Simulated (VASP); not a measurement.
# RhPb in VASP: further runs

Runs on RhPb. Level: PBE. Tasks: single point.

Everything below comes from runs of VASP 6.6.1. Logs are shortened: lines on timing, memory, paths and dates and some standing lists are left out, and cuts for length are marked.

### 1 The slab as given

The cell holds a slab with vacuum, 6 atoms: a = 4.242 Å, b = 5.515 Å, c = 13.069 Å, α = 90.00°, β = 90.00°, γ = 90.04°.

The cell was built by a generator and needn't be a form met in nature.

### 2 Single point, PBE

INCAR

```
SYSTEM = RhPb
PREC = Accurate
ENCUT = 520
EDIFF = 1E-6
ISMEAR = 0
SIGMA = 0.1
LREAL = .False.
LASPH = .True.
NELM = 100
ALGO = Fast
ISIF = 2
LWAVE = .False.
LCHARG = .False.
GGA = PE
NBANDS = 52
```

KPOINTS

```
Automatic mesh
0
Gamma
  4 3 1
  0 0 0
```

POSCAR

```
RhPb
1.0
   -4.2423130000      0.0000000000      0.0000000000
    0.0036910000      5.5145120000      0.0000000000
    0.0000000000      0.0000000000    -13.0691320000
Rh Pb
3 3
Direct
    0.0106616959      0.4782582756      0.9722801025
    0.9929993341      0.9756119852      0.9778693030
    0.0069734120      0.1710637315      0.7892635104
    0.5373965461      0.2011253217      0.6450088652
    0.4835985600      0.2030500614      0.9140513693
    0.0074248110      0.6958472481      0.7786203399
```

Potentials or basis: VASP PAW PBE potentials, release 64 (Rh_pv, Pb_d).

The run is started by

```bash
> cat potpaw_PBE.64/Rh_pv/POTCAR potpaw_PBE.64/Pb_d/POTCAR > POTCAR
> mpirun -np 1 vasp_std > vasp.out
```

OUTCAR:

```text
SYSTEM = RhPb
   PREC = Accurate
   ENCUT = 520
   EDIFF = 1E-6
   ISMEAR = 0
   LREAL = .False.
   LASPH = .True.
   NELM = 100
   ISIF = 2
   GGA = PE

 ion  position               nearest neighbor table
   1  0.011  0.478  0.972-   5 2.63   2 2.74   2 2.77   6 2.80   5 2.81   3 2.93
   2  0.993  0.976  0.978-   5 2.57   5 2.63   3 2.69   1 2.74   1 2.77   6 3.03
   3  0.007  0.171  0.789-   5 2.60   6 2.62   2 2.69   4 2.75   5 2.76   6 2.90   1 2.93   4 2.94

   4  0.537  0.201  0.645-   3 2.75   3 2.94   5 3.52   6 3.80   6 3.85   6 3.94   6 3.98
   5  0.484  0.203  0.914-   2 2.57   3 2.60   1 2.63   2 2.63   3 2.76   1 2.81   4 3.52   6 3.82
                             6 3.88   6 3.93   6 3.99
   6  0.007  0.696  0.779-   3 2.62   1 2.80   3 2.90   2 3.03   4 3.80   5 3.82   4 3.85   5 3.88
                             5 3.93   4 3.94   4 3.98   5 3.99

  LATTYP: Found a simple monoclinic cell.
 ALAT       =     4.2423130000
 B/A-ratio  =     3.0806618936
 C/A-ratio  =     1.2998836331
 COS(beta)  =    -0.0006693247

  Lattice vectors:

 A1 = (  -4.2423130000,   0.0000000000,   0.0000000000)
 A2 = (   0.0000000000,   0.0000000000,  13.0691320000)
 A3 = (   0.0036910000,   5.5145120000,   0.0000000000)

Analysis of symmetry for initial positions (statically):
=====================================================================
 Subroutine PRICEL returns:
 Original cell was already a primitive cell.

 Routine SETGRP: Setting up the symmetry group for a
 simple monoclinic supercell.

 Subroutine GETGRP returns: Found  1 space group operations
 (whereof  1 operations were pure point group operations)
 out of a pool of  4 trial point group operations.

The static configuration has the point symmetry C_1 .

Analysis of symmetry for dynamics (positions and initial velocities):
=====================================================================
 Subroutine PRICEL returns:
 Original cell was already a primitive cell.

 Routine SETGRP: Setting up the symmetry group for a
 simple monoclinic supercell.

 Subroutine GETGRP returns: Found  1 space group operations
 (whereof  1 operations were pure point group operations)
 out of a pool of  4 trial point group operations.

The dynamic configuration has the point symmetry C_1 .

 Subroutine INISYM returns: Found  1 space group operations
 (whereof  1 operations are pure point group operations),
 and found     1 'primitive' translations

----------------------------------------------------------------------------------------

                                     Primitive cell

[... 86 lines left out ...]
   ISIF   =      2    stress and relaxation
   ISYM   =      2    0-nonsym 1-usesym 2-fastsym
   POTIM  = 0.5000    time-step for ionic-motion
   TEBEG  =    0.0;   TEEND  =   0.0 temperature during run
   PSTRESS=    0.0 pullay stress
   NELECT =      87.0000    total number of electrons
   NUPDOWN=      -1.0000    fix difference up-down
   EMIN   =  10.00;   EMAX   =-10.00  energy-range for DOS
   EFERMI =   0.00;   METHOD = LEGACY
   ISMEAR =     0;   SIGMA  =   0.10  broadening in eV -4-tet -1-fermi 0-gaus
   EFERMI_NEDOS =   21; number of points for ismear=-14 and -15
   IALGO  =     68    algorithm
   IMIX   =      4    mixing-type and parameters
     AMIX     =   0.40;   BMIX     =  1.00
     AMIX_MAG =   1.60;   BMIX_MAG =  1.00
  volume/ion in A,a.u.               =      50.96       343.88
  Fermi-wavevector in a.u.,A,eV,Ry     =   1.076785  2.034829 15.775497  1.159466
  Thomas-Fermi vector in A             =   2.212679
   LORBIT       =      0    0 simple, 1 ext, 2 COOP (PROOUT), +10 PAW based schemes
   GGA     = PE    functional components
   LHFCALC =     F    Hartree Fock is set to
   AEXX    =    0.0000 exact exchange contribution
   IVDW    =     0    specifies the selected vdW correction
   LEPSILON=     F    determine dielectric tensor
   LRPA    =     F    only Hartree local field effects (RPA)
 non-spin polarized calculation
 RMM-DIIS sequential band-by-band and
 Gauss-broadening in eV      SIGMA  =   0.10
  energy-cutoff  :      520.00
  volume of cell :      305.74
 maximum number of plane-waves:      8268
   NGX = 15   NGY = 21   NGZ = 49

 number of electron      87.0000006 magnetization

 Free energy of the ion-electron system (eV)
  ---------------------------------------------------
  ext. energy  EPLUGINS =         0.00000000
  ---------------------------------------------------
  free energy    TOTEN  =       -28.39539046 eV

  energy without entropy =      -28.35569771  energy(sigma->0) =      -28.37554409

 E-fermi :   1.4442     XC(G=0):  -6.1738

 val. band max:        1.4360138821   @ k =   0.2500   0.3333   0.0000
 cond. band min:       1.4539609937   @ k =   0.0000   0.0000   0.0000
 fundamental gap:      0.0179471116
 Fermi energy:         1.4442388960

 k-point     1 :       0.0000    0.0000    0.0000
  band No.  band energies     occupation
      1     -44.7335      2.00000
      2     -44.6890      2.00000
      3     -44.6158      2.00000
      4     -44.1238      2.00000
      5     -43.9315      2.00000
      6     -43.9214      2.00000
[... 374 lines left out ...]
     51       4.7502      0.00000
     52       5.3668      0.00000

------------------------ aborting loop because EDIFF is reached ----------------------------------------

  FORCE on cell =-STRESS in cart. coord.  units (eV):
  Direction    XX          YY          ZZ          XY          YZ          ZX
  --------------------------------------------------------------------------------------
  -------------------------------------------------------------------------------------
  Total        3.4017846     -1.8437734     -0.9276081      0.0964354      0.3670878      1.1505665
  in kB       17.8262856     -9.6618790     -4.8609209      0.5053480      1.9236407      6.0292844
  external PRESSURE =       1.1011619 kB  Pullay stress =       0.0000000 kB

 VOLUME and BASIS-vectors are now :
 -----------------------------------------------------------------------------
  energy-cutoff  :      520.00
  volume of cell :      305.74
      direct lattice vectors                 reciprocal lattice vectors
    -4.242313000  0.000000000  0.000000000    -0.235720467  0.000157774  0.000000000
     0.003691000  5.514512000  0.000000000     0.000000000  0.181339709  0.000000000
     0.000000000  0.000000000-13.069132000     0.000000000  0.000000000 -0.076516176

 POSITION                                       TOTAL-FORCE (eV/Angst)
 -----------------------------------------------------------------------------------
     -0.04346      2.63736    -12.70686         0.523171      0.851578      0.712429
     -4.20901      5.38002    -12.77990         0.370658     -1.493103     -0.093793
     -0.02895      0.94333    -10.31499         0.438626      0.762598      0.738944
     -2.27906      1.10911     -8.42971         0.340569     -0.002229     -0.333401
     -2.05083      1.11972    -11.94586        -1.641732      0.708880     -0.818061
     -0.02893      3.83726    -10.17589        -0.031293     -0.827724     -0.206118
 -----------------------------------------------------------------------------------
    total drift:                                0.000544      0.000512      0.000835

  FREE ENERGIE OF THE ION-ELECTRON SYSTEM (eV)
  ---------------------------------------------------
  free  energy   TOTEN  =       -28.3953904596 eV

  energy  without entropy=      -28.3556977111  energy(sigma->0) =      -28.37554409
```

OSZICAR:

```text
N       E                     dE             d eps       ncg     rms          rms(c)
DAV:   1     0.100276552964E+04    0.10028E+04   -0.45436E+04   840   0.164E+03
DAV:   2     0.621966324404E+02   -0.94057E+03   -0.91978E+03   748   0.489E+02
DAV:   3    -0.259340911746E+02   -0.88131E+02   -0.85624E+02   880   0.182E+02
[... 13 lines left out ...]
RMM:  17    -0.283952191271E+02   -0.51553E-03   -0.31857E-04   997   0.683E-02    0.136E-02
RMM:  18    -0.283953781597E+02   -0.15903E-03   -0.11955E-04   898   0.468E-02    0.994E-03
RMM:  19    -0.283953894560E+02   -0.11296E-04   -0.41732E-05   875   0.287E-02    0.392E-03
RMM:  20    -0.283953904165E+02   -0.96047E-06   -0.11337E-05   792   0.132E-02    0.189E-03
RMM:  21    -0.283953904596E+02   -0.43097E-07   -0.16796E-06   548   0.707E-03
   1 F= -.28395390E+02 E0= -.28375544E+02  d E =-.396927E-01
```

It took 2.5 min on 1 thread of Intel Xeon Platinum 8259CL at 2.50GHz (Skylake/Cascade Lake), shared host; peak memory 0.37 GiB.

What came out:

* Free energy: -28.3954 eV
* Largest force: 1.966 eV/Å
* Band gap on the k mesh: none (metal or under the smearing width)

Forces in eV/Å, atoms in the order of the input:
```
Rh   0.523  0.852  0.712
Rh   0.371 -1.493 -0.094
Rh   0.439  0.763  0.739
Pb   0.341 -0.002 -0.333
Pb  -1.642  0.709 -0.818
Pb  -0.031 -0.828 -0.206
```

Caveat: the k mesh is coarse (spacing up to 0.38 Å⁻¹), so the values aren't converged. The run has no spin-orbit coupling, so splittings on Pb are missing.

(Part 1 of 2 ends here.)
